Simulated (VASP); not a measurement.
VASP runs on Ni3Si (L1_2) share one base input (PBE GGA, plane waves, VASP's PBE PAW potentials (set 64)) and change the settings named in each case.

File POSCAR:
```
Ni3Si
1
    3.5802000000     0.0000000000     0.0000000000
    0.0000000000     3.5802000000     0.0000000000
    0.0000000000     0.0000000000     3.5802000000
Si Ni
1 3
Direct
  0.0000000000   0.0000000000   0.0000000000
  0.0000000000   0.5000000000   0.5000000000
  0.5000000000   0.0000000000   0.5000000000
  0.5000000000   0.5000000000   0.0000000000
```

File KPOINTS:
```
Automatic
0
gamma
 8 8 8
```

### INCAR
```
# general
SYSTEM  = Ni3Si
PREC    = Accurate
ENCUT   = 400   # plane-wave cut-off (eV)
LREAL   = .FALSE.   # projection in real space or not
LASPH   = .TRUE.   # aspherical one-centre terms

# electronic loop
EDIFF   = 1E-6
NELM    = 100   # most electronic steps
ALGO    = Normal
LMAXMIX = 4

# smearing
ISMEAR  = 1   # Methfessel-Paxton
SIGMA   = 0.1

# functional
GGA     = PE   # PBE

# ions
ISIF    = 2   # forces and stress, cell fixed

# output
LWAVE   = .FALSE.
LCHARG  = .FALSE.
```

POTCAR, in this order: Si Ni (PBE.64 set). Program: vasp_std.

```csv
change,E(σ→0) (eV/atom),pressure (GPa),−TS (eV)
base run,-5.8943,-11.83,0.0014
"LDAU = .TRUE., LDAUJ = 0 0, LDAUL = -1 2, LDAUTYPE = 2, LDAUU = 0 1.0",-5.3997,-13.67,0.0015
"LDAU = .TRUE., LDAUJ = 0 0, LDAUL = -1 2, LDAUTYPE = 2, LDAUU = 0 2.0",-4.9175,-15.52,0.0014
"LDAU = .TRUE., LDAUJ = 0 0, LDAUL = -1 2, LDAUTYPE = 2, LDAUU = 0 3.0",-4.4485,-17.31,0.0012
"LDAU = .TRUE., LDAUJ = 0 0, LDAUL = -1 2, LDAUTYPE = 2, LDAUU = 0 4.0",-3.9944,-19.14,0.0008
"LDAU = .TRUE., LDAUJ = 0 0, LDAUL = -1 2, LDAUTYPE = 2, LDAUU = 0 5.0",-3.5566,-21.27,0.0010
"LDAU = .TRUE., LDAUJ = 0 0, LDAUL = -1 2, LDAUTYPE = 2, LDAUU = 0 6.0",-3.1355,-23.50,-0.0006
"LDAU = .TRUE., LDAUJ = 0 0, LDAUL = -1 2, LDAUTYPE = 2, LDAUU = 0 8.0",-2.3510,(withheld),0.0005
"LDAU = .TRUE., LDAUJ = 0 0, LDAUL = -1 2, LDAUTYPE = 2, LDAUU = 0 5.0, LMAXMIX = 2",-3.5566,-21.18,0.0010
```

Task: Fill in the missing entry.

Result: 
- LDAU = .TRUE., LDAUJ = 0 0, LDAUL = -1 2, LDAUTYPE = 2, LDAUU = 0 8.0, pressure (GPa): -28.03

Energies of different potentials or functionals have different zeros.

Left out are runs that ran out of time, are held back, or changed the cell or the kind of run, fixed moments of cells without a moment, rows past the twelfth, gaps on odd meshes, pressures of charged cells and columns that move by less than the noise.

The compound is Ni3Si in the L1_2 structure. The cell was not relaxed at this level. The run is not spin-polarised, so no magnetic state was tried.
